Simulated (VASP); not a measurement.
A run of VASP 6.6.1 is set up as follows.

Contents of INCAR:

```
SYSTEM = HoO
PREC = Accurate
ENCUT = 520
EDIFF = 1E-7
ISMEAR = 0
SIGMA = 0.05
LREAL = .False.
LASPH = .True.
NELM = 120
ALGO = Normal
ISIF = 2
LWAVE = .False.
LCHARG = .False.
ISPIN = 2
MAGMOM = 4 0
LORBIT = 11
NUPDOWN = 3
LMAXMIX = 6
LDAU = .True.
LDAUTYPE = 2
LDAUL = 3 -1
LDAUU = 4 0
LDAUJ = 0 0
LDAUPRINT = 1
METAGGA = R2SCAN
LMIXTAU = .True.
NBANDS = 24
```

KPOINTS

```
Automatic mesh
0
Gamma
  7 7 6
  0 0 0
```

The input POSCAR:

```
HoO
1.0
    3.0640300800      0.0000000000      0.0000000000
   -1.5320150400      2.6535278900      0.0000000000
    0.0000000000      0.0000000000      2.9903415500
Ho O
1 1
Direct
    0.0000000000      0.0000000000      0.0000000000
    0.6666666667      0.3333333333      0.5000000000
```

Potentials or basis: VASP PAW PBE potentials, release 64 (Ho, O).

Launch:

```console
$ cat potpaw_PBE.64/Ho/POTCAR potpaw_PBE.64/O/POTCAR > POTCAR
$ mpirun -np 1 vasp_std > vasp.out
```

Question: Estimate the pressure.

Answer: 35.3 GPa.

Stress tensor (GPa, compression positive):
```
35.78  0.00  0.00
 0.00 35.78  0.00
 0.00  0.00 34.38
```

Caveat: the magnetic or orbital state may not be the lowest; the pressure on the cell as given is tens of GPa; the PAW data sets were made with another functional, which shifts forces and pressure a little; the total moment is fixed, so each spin has its own Fermi level. The state reached can hang on the start; a lower one may exist.

The r2SCAN+U single point behind this (2 atoms in its input) took 1.7 min of wall time on one MPI rank of Intel Xeon 6975P-C (Granite Rapids). The host was shared with other jobs.
